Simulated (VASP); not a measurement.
Method: LDA (Ceperley-Alder, Perdew-Zunger), VASP's LDA PAW potentials (set 64) (plane waves; VASP).

The input files of a VASP run:

### INCAR
```
SYSTEM = CdI2
LMAXMIX = 4   ! l cut-off of mixed one-centre charges
PSTRESS = 100
IBRION = 2
LASPH = T   ! aspherical one-centre terms
EDIFFG = -0.02   ! ionic stop
ISMEAR = 0   ! Gaussian
SIGMA = 0.05   ! width (eV)
EDIFF = 1E-6
LCHARG = F
NSW = 40   ! most ionic steps
ENCUT = 500   ! plane-wave cut-off (eV)
LREAL = F
LWAVE = F
NELM = 100   ! most electronic steps
PREC = Accurate
ALGO = Normal   ! blocked Davidson
ISIF = 3   ! ions, shape and volume
```

### POSCAR
```
CdI2
1
    2.0080155543    -3.4779854421     0.0000000000
    2.0080155543     3.4779854421     0.0000000000
    0.0000000000     0.0000000000     6.2473546978
Cd I
1 2
Direct
  0.0000000000   0.0000000000   0.0000000000
  0.3333330000   0.6666670000   0.2732542431
  0.6666670000   0.3333330000   0.7267457569
```

KPOINTS:
```
Automatic mesh
0
Gamma
6 6 4
```

POTCAR, in this order: Cd I (LDA.64 set). Program: vasp_std.

The run wrote:

OSZICAR:
```
       N       E                     dE             d eps       ncg     rms          rms(c)
DAV:   1     0.159019874335E+03    0.15902E+03   -0.11781E+04   816   0.130E+03
DAV:   2     0.140731106655E+01   -0.15761E+03   -0.15376E+03   972   0.288E+02
DAV:   3    -0.716696635179E+01   -0.85743E+01   -0.85579E+01   987   0.677E+01
DAV:   4    -0.728037373334E+01   -0.11341E+00   -0.11338E+00  1196   0.706E+00
DAV:   5    -0.728121591186E+01   -0.84218E-03   -0.84215E-03  1037   0.514E-01    0.975E+00
DAV:   6    -0.703085674801E+01    0.25036E+00   -0.61180E-01   904   0.978E+00    0.734E+00
DAV:   7    -0.701043148876E+01    0.20425E-01   -0.26377E-01   935   0.368E+00    0.149E+00
DAV:   8    -0.700563348540E+01    0.47980E-02   -0.45115E-02   867   0.265E+00    0.530E-01
DAV:   9    -0.700539947613E+01    0.23401E-03   -0.33265E-03   941   0.606E-01    0.173E-01
DAV:  10    -0.700539088196E+01    0.85942E-05   -0.17662E-04   976   0.111E-01    0.428E-02
DAV:  11    -0.700539165027E+01   -0.76831E-06   -0.64815E-06   982   0.204E-02
   1 F= -.15589807E+01 E0= -.15589807E+01  d E =-.155898E+01
       N       E                     dE             d eps       ncg     rms          rms(c)
DAV:   1    -0.997329358365E+01   -0.29679E+01   -0.77094E+01   964   0.931E+01    0.142E+01
DAV:   2    -0.667396103051E+01    0.32993E+01   -0.10216E+01   882   0.558E+01    0.408E+00
DAV:   3    -0.635058667538E+01    0.32337E+00   -0.14560E+00   907   0.941E+00    0.322E+00
DAV:   4    -0.630583252880E+01    0.44754E-01   -0.78534E-02   866   0.251E+00    0.147E+00
DAV:   5    -0.629250529548E+01    0.13327E-01   -0.27160E-02   967   0.984E-01    0.759E-01
DAV:   6    -0.629215862111E+01    0.34667E-03   -0.23053E-03  1058   0.397E-01    0.427E-01
DAV:   7    -0.629214134152E+01    0.17280E-04   -0.53445E-04   878   0.166E-01    0.101E-01
DAV:   8    -0.629213507305E+01    0.62685E-05   -0.80913E-05  1040   0.123E-01    0.294E-02
DAV:   9    -0.629213518343E+01   -0.11037E-06   -0.72444E-06   885   0.256E-02
   2 F= -.15305715E+01 E0= -.15305715E+01  d E =0.284092E-01
       N       E                     dE             d eps       ncg     rms          rms(c)
DAV:   1    -0.769089959597E+01   -0.13988E+01   -0.21405E+01   909   0.550E+01    0.795E+00
DAV:   2    -0.690449621271E+01    0.78640E+00   -0.19522E+00   856   0.203E+01    0.342E+00
DAV:   3    -0.679508501825E+01    0.10941E+00   -0.21258E-01   976   0.454E+00    0.290E+00
DAV:   4    -0.676292362829E+01    0.32161E-01   -0.49770E-02   842   0.126E+00    0.794E-01
DAV:   5    -0.676069900104E+01    0.22246E-02   -0.80882E-03   913   0.105E+00    0.402E-01
DAV:   6    -0.676077347236E+01   -0.74471E-04   -0.12339E-03   888   0.285E-01    0.993E-02
DAV:   7    -0.676072716956E+01    0.46303E-04   -0.27394E-04   858   0.213E-01    0.477E-02
DAV:   8    -0.676072790558E+01   -0.73602E-06   -0.20722E-05   911   0.552E-02    0.107E-02
DAV:   9    -0.676072786323E+01    0.42347E-07   -0.95668E-07   508   0.718E-03
   3 F= -.16483295E+01 E0= -.16483295E+01  d E =-.893489E-01
       N       E                     dE             d eps       ncg     rms          rms(c)
DAV:   1    -0.675452123059E+01    0.62067E-02   -0.70018E-03   924   0.944E-01    0.127E-01
DAV:   2    -0.675425086867E+01    0.27036E-03   -0.70398E-04   862   0.385E-01    0.499E-02
DAV:   3    -0.675421500696E+01    0.35862E-04   -0.88083E-05   958   0.868E-02    0.418E-02
DAV:   4    -0.675420804038E+01    0.69666E-05   -0.14082E-05   830   0.244E-02    0.920E-03
DAV:   5    -0.675420753605E+01    0.50433E-06   -0.37710E-06   819   0.274E-02
   4 F= -.16483463E+01 E0= -.16483463E+01  d E =-.893656E-01
       N       E                     dE             d eps       ncg     rms          rms(c)
DAV:   1    -0.674237392085E+01    0.11834E-01   -0.65862E-01   817   0.596E+00    0.732E-01
DAV:   2    -0.673850468609E+01    0.38692E-02   -0.34703E-02   986   0.197E+00    0.183E-01
DAV:   3    -0.673768684737E+01    0.81784E-03   -0.21207E-03   969   0.409E-01    0.136E-01
DAV:   4    -0.673752270091E+01    0.16415E-03   -0.29997E-04   912   0.113E-01    0.576E-02
DAV:   5    -0.673751317773E+01    0.95232E-05   -0.37615E-05  1086   0.682E-02    0.344E-02
DAV:   6    -0.673751357664E+01   -0.39891E-06   -0.70838E-06   902   0.229E-02
   5 F= -.16607031E+01 E0= -.16607031E+01  d E =-.123569E-01
       N       E                     dE             d eps       ncg     rms          rms(c)
DAV:   1    -0.671407603577E+01    0.23437E-01   -0.12186E+00   817   0.812E+00    0.100E+00
DAV:   2    -0.670685692416E+01    0.72191E-02   -0.64486E-02  1017   0.268E+00    0.252E-01
DAV:   3    -0.670534050126E+01    0.15164E-02   -0.39438E-03   952   0.559E-01    0.188E-01
DAV:   4    -0.670504108154E+01    0.29942E-03   -0.55828E-04   915   0.155E-01    0.816E-02
DAV:   5    -0.670502413886E+01    0.16943E-04   -0.68965E-05  1109   0.923E-02    0.473E-02
DAV:   6    -0.670502486384E+01   -0.72499E-06   -0.12850E-05   921   0.307E-02    0.903E-03
DAV:   7    -0.670502411175E+01    0.75209E-06   -0.21749E-06   633   0.186E-02
   6 F= -.16675302E+01 E0= -.16675302E+01  d E =-.191839E-01
       N       E                     dE             d eps       ncg     rms          rms(c)
DAV:   1    -0.670195189773E+01    0.30730E-02   -0.79190E-03   819   0.655E-01    0.821E-02
DAV:   2    -0.670190594521E+01    0.45953E-04   -0.42049E-04  1024   0.217E-01    0.208E-02
DAV:   3    -0.670189589583E+01    0.10049E-04   -0.25537E-05   944   0.450E-02    0.155E-02
DAV:   4    -0.670189383473E+01    0.20611E-05   -0.36656E-06   883   0.124E-02    0.676E-03
DAV:   5    -0.670189369940E+01    0.13533E-06   -0.44320E-07   421   0.795E-03
   7 F= -.16675645E+01 E0= -.16675645E+01  d E =-.192183E-01
       N       E                     dE             d eps       ncg     rms          rms(c)
DAV:   1    -0.670332590628E+01   -0.14321E-02   -0.16054E-03   818   0.294E-01    0.368E-02
DAV:   2    -0.670331639168E+01    0.95146E-05   -0.85881E-05   984   0.985E-02    0.953E-03
DAV:   3    -0.670331431697E+01    0.20747E-05   -0.52201E-06   881   0.204E-02    0.710E-03
DAV:   4    -0.670331386618E+01    0.45079E-06   -0.70101E-07   415   0.567E-03
   8 F= -.16675588E+01 E0= -.16675588E+01  d E =-.192126E-01
       N       E                     dE             d eps       ncg     rms          rms(c)
DAV:   1    -0.672284829050E+01   -0.19534E-01   -0.52642E-02   950   0.257E+00    0.350E-01
DAV:   2    -0.672089011469E+01    0.19582E-02   -0.51289E-03   868   0.103E+00    0.137E-01
DAV:   3    -0.672062552738E+01    0.26459E-03   -0.60881E-04   959   0.229E-01    0.114E-01
DAV:   4    -0.672056897315E+01    0.56554E-04   -0.11006E-04   836   0.657E-02    0.258E-02
DAV:   5    -0.672056543353E+01    0.35396E-05   -0.24144E-05   948   0.685E-02    0.218E-02
DAV:   6    -0.672056546270E+01   -0.29171E-07   -0.25332E-06   609   0.154E-02
   9 F= -.16674918E+01 E0= -.16674918E+01  d E =0.670633E-04
       N       E                     dE             d eps       ncg     rms          rms(c)
DAV:   1    -0.671103949335E+01    0.95259E-02   -0.19181E-02   949   0.154E+00    0.210E-01
DAV:   2    -0.671031820737E+01    0.72129E-03   -0.18986E-03   867   0.629E-01    0.818E-02
DAV:   3    -0.671022121831E+01    0.96989E-04   -0.22716E-04   951   0.139E-01    0.679E-02
DAV:   4    -0.671020103130E+01    0.20187E-04   -0.40423E-05   834   0.411E-02    0.151E-02
DAV:   5    -0.671019973410E+01    0.12972E-05   -0.87111E-06   937   0.415E-02    0.135E-02
DAV:   6    -0.671019974130E+01   -0.71977E-08   -0.84194E-07   411   0.882E-03
  10 F= -.16676000E+01 E0= -.16676000E+01  d E =-.411512E-04
```

### OUTCAR
```
------------------------ aborting loop because EDIFF is reached ----------------------------------------
  FORCE on cell =-STRESS in cart. coord.  units (eV):
  Direction    XX          YY          ZZ          XY          YZ          ZX
  --------------------------------------------------------------------------------------
  Total        5.0248553      5.0248574      5.0632177     -0.0000000     -0.0000000      0.0000000
  in kB       99.6481081     99.6481501    100.4088756     -0.0000000     -0.0000000      0.0000000
  external PRESSURE =      -0.0982887 kB  Pullay stress =     100.0000000 kB
  volume of cell :       80.79
      direct lattice vectors                 reciprocal lattice vectors
     1.952187382 -3.381288444  0.000000000     0.256122955 -0.147872626  0.000000000
     1.952187382  3.381288444 -0.000000000     0.256122955  0.147872626  0.000000000
    -0.000000000  0.000000000  6.119717360     0.000000000  0.000000000  0.163406239
  FREE ENERGIE OF THE ION-ELECTRON SYSTEM (eV)
  ---------------------------------------------------
  free  energy   TOTEN  =        -6.7101997413 eV

  energy  without entropy=       -6.7101997413  energy(sigma->0) =       -6.71019974
  enthalpy is  TOTEN    =        -1.6675999743 eV   P V=        5.0425997670

 reached required accuracy - stopping structural energy minimisation
```
(Selected blocks of OUTCAR.)

CONTCAR:
```
CdI2
   1.00000000000000
     1.9521873815156146   -3.3812884436580473    0.0000000000000000
     1.9521873815156146    3.3812884436580473   -0.0000000000000000
    -0.0000000000000000    0.0000000000000000    6.1197173603170709
  Cd              I
     1     2
Direct
     0.0000000000000000    0.0000000000000000    0.0000000000000000
     0.3333330000000032    0.6666669999999968    0.2803979667264406
     0.6666669999999968    0.3333330000000032    0.7196020332735592
```

Energy and stress use the plane-wave basis of the starting cell.

The compound is CdI2 in the 1T layered structure. This run relaxes it under an external pressure of 10 GPa. Symmetry was kept, so distortions that lower it aren't found.
